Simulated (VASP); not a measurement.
Input:

```
ErPd
1.0
    3.52730     0.00000     0.00000
    0.00000     3.52730     0.00000
    0.00000     0.00000     3.52730
Er Pd
1 1
Cartesian
  0.00000   0.00000   0.00000
  1.76365   1.76365   1.76365
```

Level of theory: PBEsol GGA, VASP's PBE PAW potentials (set 64) (plane waves; VASP). Numerical set-up: 300 eV cut-off, 8×8×8 Γ-centred mesh, Gaussian smearing of 0.10 eV, potentials Er Pd.

At this cut-off the stress carries a Pulay error, which pulls relaxed volumes low. The run has a spin-polarised start, with the 4f electrons in the valence and neither a Hubbard U nor spin–orbit coupling. Plain GGA then leaves partly filled 4f bands at the Fermi level, so the moment is spin only and not a reliable value for erbium's localised 4f shell.

### Question
What does the run give for the cell moment, energy per atom (σ→0), pressure, band gap (on the k-mesh) with the smallest direct gap where there is one?

### Answer

```json
{
  "band gap (on the k-mesh)": "none (metal, semimetal or under 0.01 eV)",
  "cell_moment": "2.48 μB",
  "energy per atom (σ→0)": "-6.443 eV/atom",
  "pressure": "-6.82 GPa"
}
```

### Question
Give the moment on each site (PAW-sphere projection).

### Answer

| site | moment (μB) |
|---|---|
| Er1 | 2.49 |
| Pd2 | -0.01 |

The absolute energy has meaning only against runs of the same code, potentials and settings.

The structure comes from a computed database's ErPd entry (Pm-3m); how it stands against other phases isn't given here. The cell was scaled from that entry's and not relaxed, so the pressure reflects the chosen volume.
